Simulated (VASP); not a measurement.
All values below come from PBEsol GGA, VASP's PBE PAW potentials (set 64) (plane waves; VASP 6.6.1).

Input for VASP

### INCAR
```
# general
SYSTEM = Be2C
PREC   = Accurate
ENCUT  = 520
LREAL  = .FALSE.
LASPH  = .TRUE.

# electronic loop
EDIFF  = 1E-7
NELM   = 100
ALGO   = Normal

# smearing
ISMEAR = -5

# functional
GGA    = PS

# ions
ISIF   = 2

# output
LWAVE  = .FALSE.
LCHARG = .TRUE.
LORBIT = 11
NEDOS  = 601
```

**KPOINTS**
```
Automatic mesh
0
Gamma
  10 10 10
```

File POSCAR:
```
Be2C
1
    0.0000000000     2.1585273664     2.1585273664
    2.1585273664    -0.0000000000     2.1585273664
    2.1585273664     2.1585273664     0.0000000000
Be C
2 1
Direct
  0.2500000000   0.2500000000   0.2500000000
  0.7500000000   0.7500000000   0.7500000000
  1.0000000000   0.0000000000   1.0000000000
```

POTCAR, in this order: Be C (PBE.64 set). Program: vasp_std.

Output of the run:

OUTCAR:
```
 ion  position               nearest neighbor table
   1  0.250  0.250  0.250-   3 1.87   3 1.87   3 1.87   3 1.87   2 2.16   2 2.16   2 2.16   2 2.16
                             2 2.16   2 2.16
   2  0.750  0.750  0.750-   3 1.87   3 1.87   3 1.87   3 1.87   1 2.16   1 2.16   1 2.16   1 2.16
                             1 2.16   1 2.16
   3  0.000  0.000  0.000-   1 1.87   2 1.87   2 1.87   2 1.87   2 1.87   1 1.87   1 1.87   1 1.87
  LATTYP: Found a face centered cubic cell.
 ALAT       =     4.3170547328
 Subroutine PRICEL returns:
 Original cell was already a primitive cell.
 Subroutine GETGRP returns: Found 48 space group operations
The static configuration has the point symmetry O_h .
The dynamic configuration has the point symmetry O_h .
 Subroutine INISYM returns: Found 48 space group operations
 Subroutine IBZKPT returns following result:
 Found     47 irreducible k-points:

 Following reciprocal coordinates:
            Coordinates               Weight
  0.000000  0.000000  0.000000      1.000000
  0.100000  0.000000  0.000000      8.000000
  0.200000  0.000000  0.000000      8.000000
  0.300000  0.000000  0.000000      8.000000
  0.400000  0.000000  0.000000      8.000000
  0.500000  0.000000  0.000000      4.000000
...
```

File OSZICAR:
```
       N       E                     dE             d eps       ncg     rms          rms(c)
DAV:   1     0.384174114108E+01    0.38417E+01   -0.41646E+03   752   0.916E+02
DAV:   2    -0.190896415254E+02   -0.22931E+02   -0.22368E+02  1168   0.128E+02
DAV:   3    -0.194610067681E+02   -0.37137E+00   -0.37135E+00   920   0.174E+01
DAV:   4    -0.194627748038E+02   -0.17680E-02   -0.17680E-02  1224   0.125E+00
DAV:   5    -0.194627752857E+02   -0.48193E-06   -0.48193E-06   888   0.152E-02    0.526E+00
DAV:   6    -0.184794183008E+02    0.98336E+00   -0.39271E+00   792   0.111E+01    0.216E+00
DAV:   7    -0.184245314441E+02    0.54887E-01   -0.15547E-01  1088   0.298E+00    0.124E+00
DAV:   8    -0.184119149306E+02    0.12617E-01   -0.99622E-03   792   0.121E+00    0.151E-01
DAV:   9    -0.184119243430E+02   -0.94125E-05   -0.73055E-05  1256   0.881E-02    0.115E-01
DAV:  10    -0.184119459355E+02   -0.21592E-04   -0.98447E-05   872   0.686E-02    0.117E-02
DAV:  11    -0.184119424626E+02    0.34729E-05   -0.12271E-05   896   0.217E-02    0.469E-03
DAV:  12    -0.184119421160E+02    0.34659E-06   -0.25246E-06   952   0.107E-02    0.107E-03
DAV:  13    -0.184119421548E+02   -0.38826E-07   -0.19775E-08   536   0.166E-03
   1 F= -.18411942E+02 E0= -.18411942E+02  d E =0.000000E+00
```

File OUTCAR:
```
------------------------ aborting loop because EDIFF is reached ----------------------------------------
  FORCE on cell =-STRESS in cart. coord.  units (eV):
  Direction    XX          YY          ZZ          XY          YZ          ZX
  --------------------------------------------------------------------------------------
  Total       -0.0255301     -0.0255301     -0.0255301      0.0000000      0.0000000      0.0000000
  in kB       -2.0335739     -2.0335739     -2.0335739      0.0000000      0.0000000      0.0000000
  external PRESSURE =      -2.0335739 kB  Pullay stress =       0.0000000 kB
  volume of cell :       20.11
      direct lattice vectors                 reciprocal lattice vectors
     0.000000000  2.158527366  2.158527366    -0.231639407  0.231639407  0.231639407
     2.158527366  0.000000000  2.158527366     0.231639407 -0.231639407  0.231639407
     2.158527366  2.158527366  0.000000000     0.231639407  0.231639407 -0.231639407
  FREE ENERGIE OF THE ION-ELECTRON SYSTEM (eV)
  ---------------------------------------------------
  free  energy   TOTEN  =       -18.4119421548 eV

  energy  without entropy=      -18.4119421548  energy(sigma->0) =      -18.41194215

 total charge

# of ion       s       p       d       tot
------------------------------------------
    1        0.430   0.858   0.000   1.288
    2        0.430   0.858   0.000   1.288
    3        0.801   1.695   0.000   2.496
--------------------------------------------------
tot          1.661   3.412   0.000   5.073
```
(Selected blocks of OUTCAR.)

The compound is Be2C in the antifluorite structure. It was relaxed first.
